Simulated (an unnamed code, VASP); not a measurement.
## Ru (101) slab (three-index Miller notation): VASP beside the unnamed code

One calculation is typed for both programs; each brings its own data sets. How far apart do they land? The cell is taken from a series of runs on this material, whose earlier steps may have relaxed, scaled, displaced or heated it; both programs get it as it stands.

Method: plane waves, with VASP 6.6.1 beside it; PBEsol, in the unnamed code.

**1. Set-up**

The cell holds 28 atoms: 28 Ru. Its edges and angles: a = 5.068 Å, b = 5.430 Å, c = 27.708 Å, α = 90.0°, β = 90.0°, γ = 74.5°. It derives from Ru. Slab of Ru cut on (1 0 1), 12.7 A thick, 1 x 2 surface cells, both faces free; (so at first; earlier steps may have moved the atoms). Lattice constants are starting values near those of PBE. Vacuum lies along c.

**2. VASP: single point, PBEsol**

A single point takes one fixed geometry, so differences don't come from the geometry; what else differs is listed under the comparison.

Lines of VASP's logs that name or quote its potential files are left out.

INCAR reads:

```
SYSTEM = Ru
PREC = Accurate
ENCUT = 400
EDIFF = 1E-06
NELM = 120
ISMEAR = -1
SIGMA = 0.1
LREAL = .FALSE.
ALGO = Normal
GGA = PS
NBANDS = 228
LASPH = .TRUE.
LORBIT = 11
LWAVE = .FALSE.
LCHARG = .FALSE.
ISIF = 2
GGA_COMPAT = .FALSE.
KPAR = 4
```

POSCAR reads:

```
Ru
1.0
    5.0684900000      0.0000000000      0.0000000000
    1.4543200000      5.2316200000      0.0000000000
    0.0000000000      0.0000000000     27.7080700000
Ru
28
Direct
    0.9226100000      0.0187100000      0.2732500000
    0.4665900000      0.3829500000      0.2835700000
    0.1537800000      0.2112000000      0.3439300000
    0.6934600000      0.0762600000      0.3558100000
    0.3886000000      0.4025700000      0.4193700000
    0.9273400000      0.2680700000      0.4316000000
    0.6206800000      0.0947500000      0.4935600000
    0.1589800000      0.4603300000      0.5064400000
    0.8523200000      0.2870100000      0.5684000000
    0.3910600000      0.1525100000      0.5806300000
    0.0862000000      0.4788200000      0.6441900000
    0.6258800000      0.3438800000      0.6560700000
    0.3130700000      0.1721300000      0.7164300000
    0.8570500000      0.0363700000      0.7267500000
    0.9226100000      0.5187100000      0.2732500000
    0.4665900000      0.8829500000      0.2835700000
    0.1537800000      0.7112000000      0.3439300000
    0.6934600000      0.5762600000      0.3558100000
    0.3886000000      0.9025700000      0.4193700000
    0.9273400000      0.7680700000      0.4316000000
    0.6206800000      0.5947500000      0.4935600000
    0.1589800000      0.9603300000      0.5064400000
    0.8523200000      0.7870100000      0.5684000000
    0.3910600000      0.6525100000      0.5806300000
    0.0862000000      0.9788200000      0.6441900000
    0.6258800000      0.8438800000      0.6560700000
    0.3130700000      0.6721300000      0.7164300000
    0.8570500000      0.5363700000      0.7267500000
```

KPOINTS reads:

```
Automatic mesh
0
Gamma
7 7 1
0 0 0
```

Potentials, in the order of the species: Ru_pv (PBE family, release 64).

Launch:

```console
mpirun -np 4 vasp_std
```

Numbers of over 12 decimals in the logs are rounded to 6 here.

The log of the run:

```text
[banner, memory and clock lines left out]
running    4 mpi-ranks, on    1 nodes
 distrk:  each k-point on    1 cores,    4 groups
 distr:  one band on    1 cores,    1 groups

 POSCAR found type information on POSCAR Ru
 POSCAR found :  1 types and      28 ions
|                                                                             |
|               ----> ADVICE to this user running VASP <----                  |
|                                                                             |
|     You have a (more or less) 'large supercell' and for larger cells it     |
|     might be more efficient to use real-space projection operators.         |
|     Therefore, try LREAL= Auto in the INCAR file.                           |
|     Mind: For very accurate calculation, you might also keep the            |
|     reciprocal projection scheme (i.e. LREAL=.FALSE.).                      |
|                                                                             |

|                                                                             |
|               ----> ADVICE to this user running VASP <----                  |
|                                                                             |
|     You enforced a specific xc type in the INCAR file but a different       |
|     [... a line on the potential file left out ...]
|     I HOPE YOU KNOW WHAT YOU ARE DOING!                                     |
|                                                                             |

 LDA part: xc-table for (Slater+PW92), standard interpolation
 POSCAR, INCAR and KPOINTS ok, starting setup
 FFT: planning ... GRIDC
 FFT: planning ... GRID_SOFT
 FFT: planning ... GRID
 WAVECAR not read
 entering main loop
       N       E                     dE             d eps       ncg     rms          rms(c)
DAV:   1     0.405903594746E+04    0.40590E+04   -0.22228E+05 14312   0.143E+03
DAV:   2    -0.104617355692E+03   -0.41637E+04   -0.40326E+04 11932   0.480E+02
DAV:   3    -0.285376816292E+03   -0.18076E+03   -0.17198E+03 16664   0.871E+01
DAV:   4    -0.295897236387E+03   -0.10520E+02   -0.10196E+02 14856   0.152E+01
DAV:   5    -0.296341098971E+03   -0.44386E+00   -0.43725E+00 15736   0.286E+00    0.675E+01
DAV:   6    -0.290734181677E+03    0.56069E+01   -0.99233E+01 14088   0.343E+01    0.369E+01
DAV:   7    -0.607117243851E+03   -0.31638E+03   -0.12228E+03 17064   0.111E+02    0.147E+02
DAV:   8    -0.364586649363E+03    0.24253E+03   -0.32078E+02 14984   0.306E+01    0.802E+01
DAV:   9    -0.275026166586E+03    0.89560E+02   -0.14374E+02 15328   0.360E+01    0.225E+01
DAV:  10    -0.274740847457E+03    0.28532E+00   -0.74116E+01 15568   0.187E+01    0.117E+01
DAV:  11    -0.274027020769E+03    0.71383E+00   -0.10007E+01 15072   0.914E+00    0.756E+00
DAV:  12    -0.273968127964E+03    0.58893E-01   -0.10973E+00 16200   0.366E+00    0.689E+00
DAV:  13    -0.273913341332E+03    0.54787E-01   -0.27451E-01 15008   0.254E+00    0.584E+00
DAV:  14    -0.273887723101E+03    0.25618E-01   -0.13674E-01 14840   0.167E+00    0.483E+00
[...]
DAV:  28    -0.273791270678E+03   -0.96453E-04   -0.25379E-06  8856   0.383E-03    0.130E-02
DAV:  29    -0.273791296388E+03   -0.25710E-04   -0.43089E-06  8440   0.312E-03    0.107E-02
DAV:  30    -0.273791329467E+03   -0.33079E-04   -0.17574E-06  8192   0.615E-03    0.507E-03
DAV:  31    -0.273791343681E+03   -0.14214E-04   -0.61577E-07  7656   0.173E-03    0.398E-03
DAV:  32    -0.273791346953E+03   -0.32723E-05   -0.16934E-07  6768   0.101E-03    0.339E-03
DAV:  33    -0.273791349879E+03   -0.29251E-05   -0.12078E-07  6736   0.125E-03    0.145E-03
DAV:  34    -0.273791351022E+03   -0.11434E-05   -0.70033E-08  6720   0.489E-04    0.616E-04
DAV:  35    -0.273791351195E+03   -0.17355E-06   -0.26298E-08  6600   0.360E-04
   1 F= -.27379135E+03 E0= -.27331366E+03  d E =-.955377E+00
```

OUTCAR, selected parts (step 2):

```text
ion  position               nearest neighbor table
   1  0.923  0.019  0.273-   4 2.55  16 2.62   2 2.62  17 2.64   3 2.64  16 2.67  15 2.71  15 2.71

  LATTYP: Found a simple monoclinic cell.
 ALAT       =     5.0684900000
 B/A-ratio  =     5.4667307226
 C/A-ratio  =     1.0713248901
 COS(beta)  =    -0.2678305959

 Subroutine GETGRP returns: Found  2 space group operations
 (whereof  1 operations were pure point group operations)

The static configuration has the point symmetry C_1 .
 The point group associated with its full space group is S_2 .

 Found     25 irreducible k-points:

   k-points           NKPTS =     25   k-points in BZ     NKDIM =     25   number of bands    NBANDS=    228

   dimension x,y,z NGX =    36 NGY =   36 NGZ =  192
   dimension x,y,z NGXF=    72 NGYF=   72 NGZF=  384

   ENCUT  =  400.0 eV  29.40 Ry    5.42 a.u.   8.27  8.85 45.18*2*pi/ulx,y,z

   NELECT =     392.0000    total number of electrons

 k-points in reciprocal lattice and weights: Automatic mesh
   0.00000000  0.00000000  0.00000000       0.020
   0.14285714  0.00000000  0.00000000       0.041
   0.28571429  0.00000000  0.00000000       0.041
   0.42857143  0.00000000  0.00000000       0.041
   0.00000000  0.14285714  0.00000000       0.041
   0.14285714  0.14285714  0.00000000       0.041
   0.28571429  0.14285714  0.00000000       0.041
   0.42857143  0.14285714  0.00000000       0.041
  -0.42857143  0.14285714  0.00000000       0.041
[...]
-0.28571429  0.42857143  0.00000000       0.041
  -0.14285714  0.42857143  0.00000000       0.041

 average (electrostatic) potential at core
       1 -75.2881       2 -75.3149       3 -75.7302       4 -75.8102       5 -75.6332
       6 -75.6494       7 -75.6729       8 -75.6729       9 -75.6494      10 -75.6332
      11 -75.8102      12 -75.7302      13 -75.3149      14 -75.2881      15 -75.2881
      16 -75.3149      17 -75.7302      18 -75.8102      19 -75.6332      20 -75.6494
      21 -75.6729      22 -75.6729      23 -75.6494      24 -75.6332      25 -75.8102
      26 -75.7302      27 -75.3149      28 -75.2881

 E-fermi :   4.1796

 k-point     1 :       0.0000    0.0000    0.0000
  band No.  band energies     occupation
    ...
    191       3.8989      1.88611
    192       4.0029      1.70820
    193       4.0190      1.66589
    194       4.1635      1.08051
    195       4.2882      0.50472
    196       4.3156      0.40861
    197       4.3805      0.23658
    198       4.4127      0.17724
    199       4.6205      0.02405
    200       4.6874      0.01239
    ...

 k-point     2 :       0.1429    0.0000    0.0000
  band No.  band energies     occupation
    ...
    191       4.0846      1.44241
    192       4.1426      1.18321
    193       4.2005      0.89607
    194       4.2019      0.88897
    195       4.2305      0.75121
    196       4.3497      0.30874
    197       4.3581      0.28753
    198       4.5901      0.03246
    199       4.5917      0.03194
    200       4.6664      0.01527
    ...

 k-point     3 :       0.2857    0.0000    0.0000
  band No.  band energies     occupation
    ...
    188       3.9458      1.82397
    189       4.0003      1.71465
    190       4.0428      1.59419
    191       4.0596      1.53712
    192       4.2544      0.64252
    193       4.3096      0.42848
    194       4.3742      0.25013
    195       4.3911      0.21533
    196       4.5047      0.07458
    197       4.5074      0.07267
    ...

  Total      -31.3936074    -33.6066111    -24.2424408     -0.5115594     -0.0744047     -0.1887068
  in kB      -68.4590303    -73.2848564    -52.8647112     -1.1155412     -0.1622519     -0.4115069
  external PRESSURE =     -64.8695326 kB  Pullay stress =       0.0000000 kB

  energy-cutoff  :      400.00
  volume of cell :      734.72
      direct lattice vectors                 reciprocal lattice vectors
     5.068490000  0.000000000  0.000000000     0.197297420 -0.054846029  0.000000000
     1.454320000  5.231620000  0.000000000     0.000000000  0.191145381  0.000000000
     0.000000000  0.000000000 27.708070000     0.000000000  0.000000000  0.036090569

 POSITION                                       TOTAL-FORCE (eV/Angst)
 -----------------------------------------------------------------------------------
      4.70345      0.09788      7.57123        -0.095654      0.026512      0.521491
      2.92184      2.00345      7.85718         0.115593     -0.027309      0.413733
      1.08658      1.10492      9.52964        -0.026883      0.005688     -0.025261
      3.62570      0.39896      9.85881         0.012917     -0.002083     -0.067790
      2.55508      2.10609     11.61993         0.020003     -0.003655      0.036285
      5.09007      1.40244     11.95880        -0.013844      0.002449      0.007399
      3.28371      0.49570     13.67560         0.014997     -0.000950      0.011128
      1.47526      2.40827     14.03247        -0.014997      0.000950     -0.011128
      4.73738      1.50153     15.74927         0.013844     -0.002449     -0.007399
      2.20388      0.79787     16.08814        -0.020003      0.003655     -0.036285
      1.13326      2.50500     17.84926        -0.012917      0.002083      0.067790
      3.67238      1.79905     18.17843         0.026883     -0.005688      0.025261
      1.83712      0.90052     19.85089        -0.115593      0.027309     -0.413733
      4.39684      0.19027     20.13684         0.095654     -0.026512     -0.521491
      5.43061      2.71369      7.57123        -0.095654      0.026512      0.521491
      3.64900      4.61926      7.85718         0.115593     -0.027309      0.413733
      1.81374      3.72073      9.52964        -0.026883      0.005688     -0.025261
      4.35286      3.01477      9.85881         0.012917     -0.002083     -0.067790
      3.28224      4.72190     11.61993         0.020003     -0.003655      0.036285
      5.81723      4.01825     11.95880        -0.013844      0.002449      0.007399
      4.01087      3.11151     13.67560         0.014997     -0.000950      0.011128
      2.20242      5.02408     14.03247        -0.014997      0.000950     -0.011128
      5.46454      4.11734     15.74927         0.013844     -0.002449     -0.007399
      2.93104      3.41368     16.08814        -0.020003      0.003655     -0.036285
      1.86042      5.12081     17.84926        -0.012917      0.002083      0.067790
      4.39954      4.41486     18.17843         0.026883     -0.005688      0.025261
      2.56428      3.51633     19.85089        -0.115593      0.027309     -0.413733
      5.12400      2.80608     20.13684         0.095654     -0.026512     -0.521491
 -----------------------------------------------------------------------------------
    total drift:                                0.000017      0.000021     -0.000195

  FREE ENERGIE OF THE ION-ELECTRON SYSTEM (eV)
  ---------------------------------------------------
  free  energy   TOTEN  =      -273.7913511955 eV

  energy  without entropy=     -272.8359740513  energy(sigma->0) =     -273.31366262

 total charge
# of ion       s       p       d       tot
------------------------------------------
    1        0.389   6.204   5.967  12.559
    2        0.387   6.229   5.957  12.573
    3        0.403   6.315   5.940  12.658
    4        0.402   6.320   5.931  12.654
    5        0.397   6.308   5.931  12.637
    6        0.398   6.307   5.931  12.636
    7        0.400   6.314   5.927  12.641
    8        0.400   6.314   5.927  12.641
    9        0.398   6.307   5.931  12.636
   10        0.397   6.308   5.931  12.637
   11        0.402   6.320   5.931  12.654
   12        0.403   6.315   5.940  12.658
   13        0.387   6.229   5.957  12.573
   14        0.389   6.204   5.967  12.559
   15        0.389   6.204   5.967  12.559
   16        0.387   6.229   5.957  12.573
   17        0.403   6.315   5.940  12.658
   18        0.402   6.320   5.931  12.654
   19        0.397   6.308   5.931  12.637
   20        0.398   6.307   5.931  12.636
   21        0.400   6.314   5.927  12.641
   22        0.400   6.314   5.927  12.641
   23        0.398   6.307   5.931  12.636
   24        0.397   6.308   5.931  12.637
   25        0.402   6.320   5.931  12.654
   26        0.403   6.315   5.940  12.658
   27        0.387   6.229   5.957  12.573
   28        0.389   6.204   5.967  12.559
--------------------------------------------------
tot         11.105 175.987 166.336 353.428

[... 3 further parts left out ...]
```

[end of part 1 of 2]

[Lines on the potential files, build, host, timing and source positions are cut from VASP's logs without a mark.]

[Logs are printed without paths, hosts, clocks, repeated set-up lines and the standing remarks that a program may print on its own settings, such as how far it seeks lower states.]

[Hosts, paths, dates, database ids (printed as entryN), source tags and the programs' standing remarks are cut or masked in the printed files.]

[VASP runs that did not converge can be left out without a line of their own.]
